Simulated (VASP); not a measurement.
# LaBi2Au (P1) in VASP: single point with PBE

Aim: the single point of LaBi2Au with PBE.

Program: VASP 6.6.1. These are calculated values, not measurements. Logs are shortened: lines on timing, memory, paths and dates and some standing lists are left out, and cuts for length are marked.

**1. The cell of the first run**

The typed cell holds 8 atoms: a = 4.699 Å, b = 4.654 Å, c = 9.740 Å, α = 88.56°, β = 90.54°, γ = 90.47°.

**2. Single point, PBE**

File POSCAR:

```
LaBi2Au
1.0
    4.6988048800     -0.0191303500     -0.0215965000
   -0.0191303500      4.6540981600      0.0576423300
   -0.0464149900      0.1238888100      9.7392407000
Bi La Au
4 2 2
Direct
    0.2598260000      0.2498110000      0.8316210000
    0.7690270000      0.7618420000      0.1768670000
    0.7432770000      0.2496790000      0.4814430000
    0.2524200000      0.7503650000      0.5026780000
    0.7522060000      0.7564060000      0.7630410000
    0.2409360000      0.2559920000      0.2324710000
    0.7283780000      0.2499300000      0.0150290000
    0.2232590000      0.7733860000      0.9943310000
```

File INCAR.step1:

```
SYSTEM = LaBi2Au
ALGO = Normal ; EDIFF = 1E-7
ENCUT = 520 ; GGA = PE
ISIF = 2 ; ISMEAR = -1
LASPH = .TRUE. ; LCHARG = .TRUE.
LMAXMIX = 6 ; LREAL = .FALSE.
LWAVE = .FALSE. ; NBANDS = 62
NELM = 100 ; PREC = Accurate
SIGMA = 0.1
```

File KPOINTS.step1:

```
Automatic mesh
0
Gamma
  4 4 2
  0.5 0 0.5
```

File INCAR.step2:

```
SYSTEM = LaBi2Au
ALGO = Normal ; EDIFF = 1E-7
ENCUT = 520 ; GGA = PE
ICHARG = 11 ; ISIF = 2
ISMEAR = -5 ; LASPH = .TRUE.
LCHARG = .FALSE. ; LMAXMIX = 6
LORBIT = 11 ; LREAL = .FALSE.
LWAVE = .FALSE. ; NEDOS = 1001
NELM = 100 ; PREC = Accurate
SIGMA = 0.1
```

File KPOINTS.step2:

```
k-points
0
G
  6 6 3
  0 0 0
```

Potentials or basis: VASP PAW PBE potentials, release 64 (Bi_d, La, Au).

Launch:

```console
> cat potpaw_PBE.64/Bi_d/POTCAR potpaw_PBE.64/La/POTCAR potpaw_PBE.64/Au/POTCAR > POTCAR
> cp INCAR.step1 INCAR
> cp KPOINTS.step1 KPOINTS
> mpirun -np 1 vasp_std > vasp.out
> cp INCAR.step2 INCAR
> cp KPOINTS.step2 KPOINTS
> mpirun -np 1 vasp_std > vasp.out
```

OUTCAR:

```text
SYSTEM = LaBi2Au
   EDIFF = 1E-7
   ENCUT = 520
   GGA = PE
   ICHARG = 11
   ISIF = 2
   ISMEAR = -5
   LASPH = .TRUE.
   LORBIT = 11
   LREAL = .FALSE.
   NELM = 100
   PREC = Accurate

 ion  position               nearest neighbor table
   1  0.260  0.250  0.832-   8 2.70   7 2.82   8 2.95   7 3.08   5 3.35   5 3.36   5 3.37   5 3.42
                             4 3.91
   2  0.769  0.762  0.177-   7 2.74   8 2.79   7 2.89   8 3.11   6 3.23   6 3.28   6 3.44   6 3.45
                             3 3.76   3 3.78   4 3.88
   3  0.743  0.250  0.481-   4 3.27   4 3.30   4 3.33   4 3.35   6 3.37   6 3.38   5 3.53   5 3.66
                             2 3.76   2 3.78
   4  0.252  0.750  0.503-   3 3.27   3 3.30   3 3.33   3 3.35   5 3.44   5 3.47   6 3.49   6 3.54
                             2 3.88   1 3.91
   5  0.752  0.756  0.763-   8 3.15   1 3.35   1 3.36   7 3.36   1 3.37   8 3.37   7 3.41   1 3.42
                             4 3.44   4 3.47   3 3.53   3 3.66
   6  0.241  0.256  0.232-   7 3.13   7 3.19   2 3.23   8 3.27   2 3.28   8 3.30   3 3.37   3 3.38
                             2 3.44   2 3.45   4 3.49   4 3.54
   7  0.728  0.250  0.015-   2 2.74   1 2.82   2 2.89   1 3.08   6 3.13   6 3.19   8 3.24   8 3.24
                             8 3.36   5 3.36   5 3.41   8 3.42
   8  0.223  0.773  0.994-   1 2.70   2 2.79   1 2.95   2 3.11   5 3.15   7 3.24   7 3.24   6 3.27
                             6 3.30   7 3.36   5 3.37   7 3.42

  LATTYP: Found a triclinic cell.
 ALAT       =     4.6544944185
 B/A-ratio  =     1.4151099275
 C/A-ratio  =     2.5612134695
 COS(alpha) =     0.0037288686
 COS(beta)  =     0.4142120116
 COS(gamma) =     0.7007820231

  Lattice vectors:

 A1 = (   0.0191303500,  -4.6540981600,  -0.0576423300)
 A2 = (  -4.6796745300,  -4.6349678100,  -0.0360458300)
 A3 = (   4.7643502200,  -4.7971173200,  -9.8184795300)

Analysis of symmetry for initial positions (statically):
=====================================================================
 Subroutine PRICEL returns:
 Original cell was already a primitive cell.

 Routine SETGRP: Setting up the symmetry group for a
 triclinic supercell.

 Subroutine GETGRP returns: Found  1 space group operations
 (whereof  1 operations were pure point group operations)
 out of a pool of  2 trial point group operations.

The static configuration has the point symmetry C_1 .

Analysis of symmetry for dynamics (positions and initial velocities):
=====================================================================
 Subroutine PRICEL returns:
 Original cell was already a primitive cell.

 Routine SETGRP: Setting up the symmetry group for a
 triclinic supercell.

 Subroutine GETGRP returns: Found  1 space group operations
 (whereof  1 operations were pure point group operations)
 out of a pool of  2 trial point group operations.

The dynamic configuration has the point symmetry C_1 .

 Subroutine INISYM returns: Found  1 space group operations
 (whereof  1 operations are pure point group operations),
 and found     1 'primitive' translations

----------------------------------------------------------------------------------------

                                     Primitive cell

  volume of cell :     212.9428

  direct lattice vectors                    reciprocal lattice vectors
     4.698804880 -0.019130350 -0.021596500     0.212828196  0.000862389  0.001003320
    -0.019130350  4.654098160  0.057642330     0.000862389  0.214901749 -0.002729565
    -0.046414990  0.123888810  9.739240700     0.000466837 -0.001269998  0.102695789

  length of vectors
     4.698893453  4.654494418  9.740139229     0.212832308  0.214920814  0.102704702

  position of ions in fractional coordinates (direct lattice)
     0.259826000  0.249811000  0.831621000
     0.769027000  0.761842000  0.176867000
     0.743277000  0.249679000  0.481443000
     0.252420000  0.750365000  0.502678000
     0.752206000  0.756406000  0.763041000
     0.240936000  0.255992000  0.232471000
     0.728378000  0.249930000  0.015029000
     0.223259000  0.773386000  0.994331000

  ion indices of the primitive-cell ions
   primitive index   ion index
                 1           1
                 2           2
                 3           3
                 4           4
                 5           5
                 6           6
                 7           7
                 8           8

----------------------------------------------------------------------------------------

 KPOINTS: k-points

Automatic generation of k-mesh.
 Grid dimensions read from file:
 generate k-points for:    6    6    3

 Generating k-lattice:

  Cartesian coordinates                     Fractional coordinates (reciprocal lattice)
     0.035471366  0.000143732  0.000167220     0.166666667  0.000000000  0.000000000
     0.000143731  0.035816958 -0.000454928     0.000000000  0.166666667  0.000000000
     0.000155612 -0.000423333  0.034231930     0.000000000  0.000000000  0.333333333

  Length of vectors
     0.035472051  0.035820136  0.034234901

  Shift w.r.t. Gamma in fractional coordinates (k-lattice)
     0.000000000  0.000000000  0.000000000

 TETIRR: Found    324 inequivalent tetrahedra from      648

 Subroutine IBZKPT returns following result:
 ===========================================

 Found     56 irreducible k-points:

 Following reciprocal coordinates:
            Coordinates               Weight
  0.000000  0.000000  0.000000      1.000000
  0.166667 -0.000000 -0.000000      2.000000
  0.333333  0.000000 -0.000000      2.000000
  0.500000  0.000000 -0.000000      1.000000
  0.000000  0.166667  0.000000      2.000000
  0.166667  0.166667 -0.000000      2.000000
[... 16 lines left out ...]
  0.333333  0.000000  0.333333      2.000000
  0.500000  0.000000  0.333333      2.000000
 [... further k-points ...]
   k-points           NKPTS =     56   k-points in BZ     NKDIM =     56   number of bands    NBANDS=     62
   number of dos      NEDOS =   1001   number of ions     NIONS =      8
   total plane-waves  NPLWV =  93312
   dimension x,y,z NGX =    36 NGY =   36 NGZ =   72
   dimension x,y,z NGXF=    72 NGYF=   72 NGZF=  144
   ions per type =               4   2   2
   NGX,Y,Z   is equivalent  to a cutoff of  12.74, 12.86, 12.29 a.u.
   NGXF,Y,Z  is equivalent  to a cutoff of  25.47, 25.72, 24.58 a.u.
 SYSTEM =  LaBi2Au
   PREC   = accura    normal or accurate (medium, high low for compatibility)
   ISTART =      0    job   : 0-new  1-cont  2-samecut
   ICHARG =     11    charge: 1-file 2-atom 10-const
   ISPIN  =      1    spin polarized calculation?
   LNONCOLLINEAR =      F non collinear calculations
   LSORBIT =      F    spin-orbit coupling
   LASPH  =      T    aspherical Exc in radial PAW
   ENCUT  =  520.0 eV  38.22 Ry    6.18 a.u.   8.74  8.65 18.11*2*pi/ulx,y,z
   NELM   =    100;   NELMIN=  2; NELMDL=  0     # of ELM steps
   EDIFF  = 0.1E-06   stopping-criterion for ELM
   LREAL  =      F    real-space projection
   EDIFFG = 0.1E-05   stopping-criterion for IOM
   NSW    =      0    number of steps for IOM
   IBRION =     -1    ionic relax: 0-MD 1-quasi-New 2-CG
   NFREE  =      0    steps in history (QN), initial steepest desc. (CG)
   ISIF   =      2    stress and relaxation
   ISYM   =      2    0-nonsym 1-usesym 2-fastsym
   POTIM  = 0.5000    time-step for ionic-motion
   TEBEG  =    0.0;   TEEND  =   0.0 temperature during run
   PSTRESS=    0.0 pullay stress
   NELECT =     104.0000    total number of electrons
   NUPDOWN=      -1.0000    fix difference up-down
   EMIN   =  10.00;   EMAX   =-10.00  energy-range for DOS
   EFERMI =   0.00;   METHOD = LEGACY
   ISMEAR =    -5;   SIGMA  =   0.10  broadening in eV -4-tet -1-fermi 0-gaus
   EFERMI_NEDOS =   21; number of points for ismear=-14 and -15
   IALGO  =     38    algorithm
   IMIX   =      4    mixing-type and parameters
     AMIX     =   0.40;   BMIX     =  1.00
     AMIX_MAG =   1.60;   BMIX_MAG =  1.00
  volume/ion in A,a.u.               =      26.62       179.63
  Fermi-wavevector in a.u.,A,eV,Ry     =   1.289234  2.436298 22.614558  1.662123
  Thomas-Fermi vector in A             =   2.421139
   LORBIT       =     11    0 simple, 1 ext, 2 COOP (PROOUT), +10 PAW based schemes
   GGA     = PE    functional components
   LHFCALC =     F    Hartree Fock is set to
   AEXX    =    0.0000 exact exchange contribution
   IVDW    =     0    specifies the selected vdW correction
   LEPSILON=     F    determine dielectric tensor
   LRPA    =     F    only Hartree local field effects (RPA)
 non-spin polarized calculation
 Fermi weights with tetrahedron method with Bloechl corrections
  energy-cutoff  :      520.00
  volume of cell :      212.94
 maximum number of plane-waves:      5764

 number of electron     103.9999987 magnetization

 Free energy of the ion-electron system (eV)
  ---------------------------------------------------
  ext. energy  EPLUGINS =         0.00000000
  ---------------------------------------------------
  free energy    TOTEN  =       -36.31903792 eV

  energy without entropy =      -36.31903792  energy(sigma->0) =      -36.31903792

 E-fermi :   9.1456     XC(G=0): -10.7964

 val. band max:        9.2897454752   @ k =  -0.1667   0.1667  -0.0000
 cond. band min:       8.6130168470   @ k =   0.5000   0.0000  -0.0000
 fundamental gap:     -0.6767286282
 Fermi energy:         9.1456365566

 k-point     1 :       0.0000    0.0000    0.0000
  band No.  band energies     occupation
      1     -23.7513      2.00000
      2     -23.5777      2.00000
      3     -13.6858      2.00000
      4     -13.6751      2.00000
      5     -13.6563      2.00000
      6     -13.6540      2.00000
[... 54 lines left out ...]
     61      11.0513      0.00000
     62      11.1693      0.00000

 k-point     2 :       0.1667   -0.0000   -0.0000
  band No.  band energies     occupation
      1     -23.7499      2.00000
      2     -23.5762      2.00000
      3     -13.6859      2.00000
      4     -13.6761      2.00000
      5     -13.6588      2.00000
      6     -13.6545      2.00000
[... 54 lines left out ...]
     61      11.0963      0.00000
     62      11.1193      0.00000

 k-point     3 :       0.3333    0.0000   -0.0000
  band No.  band energies     occupation
      1     -23.7472      2.00000
      2     -23.5731      2.00000
      3     -13.6861      2.00000
      4     -13.6780      2.00000
      5     -13.6641      2.00000
      6     -13.6552      2.00000
[... 1354 lines left out ...]
     61      11.1180      0.00000
     62      11.1619      0.00000

 k-point    24 :       0.5000    0.0000    0.3333
  band No.  band energies     occupation
      1     -23.7458      2.00000
      2     -23.5716      2.00000
      3     -13.6863      2.00000
      4     -13.6789      2.00000
      5     -13.6667      2.00000
      6     -13.6557      2.00000
[... 54 lines left out ...]
     61      11.0896      0.00000
     62      11.1445      0.00000

 [... further k-points ...]
[... 5 lines left out ...]
  --------------------------------------------------------------------------------------
  -------------------------------------------------------------------------------------
  Total        8.1534647      8.9277251     10.3330895      0.4115152     -2.7180608      0.6289870
  in kB       61.3464916     67.1720101     77.7459411      3.0962311    -20.4506308      4.7324849
  external PRESSURE =      68.7548143 kB  Pullay stress =       0.0000000 kB

 VOLUME and BASIS-vectors are now :
 -----------------------------------------------------------------------------
  energy-cutoff  :      520.00
  volume of cell :      212.94
      direct lattice vectors                 reciprocal lattice vectors
     4.698804880 -0.019130350 -0.021596500     0.212828196  0.000862389  0.001003320
    -0.019130350  4.654098160  0.057642330     0.000862389  0.214901749 -0.002729565
    -0.046414990  0.123888810  9.739240700     0.000466837 -0.001269998  0.102695789

 POSITION                                       TOTAL-FORCE (eV/Angst)
 -----------------------------------------------------------------------------------
      1.17749      1.26070      8.10815        -0.279593      0.871999     -1.435051
      3.59072      3.55289      1.74986        -0.863833     -0.645599      1.176078
      3.46539      1.20746      4.68723         0.082970      0.063510      0.729136
      1.14839      3.54972      4.93350        -0.065808     -0.047050     -0.115316
      3.48458      3.60053      7.45880        -0.064379     -0.085164     -0.080957
      1.11642      1.21560      2.27364         0.428297      0.147437      0.060515
      3.41703      1.15113      0.14505         0.232432      0.594956     -0.590638
      0.98810      3.71833      9.72379         0.529915     -0.900089      0.256233
 -----------------------------------------------------------------------------------
    total drift:                                0.000969     -0.000012     -0.002087

  FREE ENERGIE OF THE ION-ELECTRON SYSTEM (eV)
  ---------------------------------------------------
  free  energy   TOTEN  =       -36.3190379157 eV

  energy  without entropy=      -36.3190379157  energy(sigma->0) =      -36.31903792

 total charge

# of ion       s       p       d       f       tot
--------------------------------------------------
    1        1.473   1.540   9.938   0.000  12.951
    2        1.482   1.529   9.943   0.000  12.954
    3        1.500   1.445   9.909   0.000  12.854
    4        1.501   1.441   9.908   0.000  12.850
    5        2.010   5.635   0.731   0.157   8.533
    6        2.014   5.635   0.775   0.171   8.594
    7        0.667   0.379   8.740   0.000   9.786
    8        0.668   0.382   8.740   0.000   9.790
--------------------------------------------------
tot         11.314  17.987  58.684   0.327  88.312
```

Wall time 15 min (1 thread of Intel Xeon Platinum 8488C (Sapphire Rapids), shared host); peak memory 0.73 GiB.

What came out:

| Quantity | Value |
| --- | --- |
| Valence electrons inside the program's atomic spheres | Bi 12.95, 12.85 (each value once); La 8.53, 8.59; Au 9.79 |

Caveat: spin-orbit coupling is left out, which moves the levels of the heavy elements.
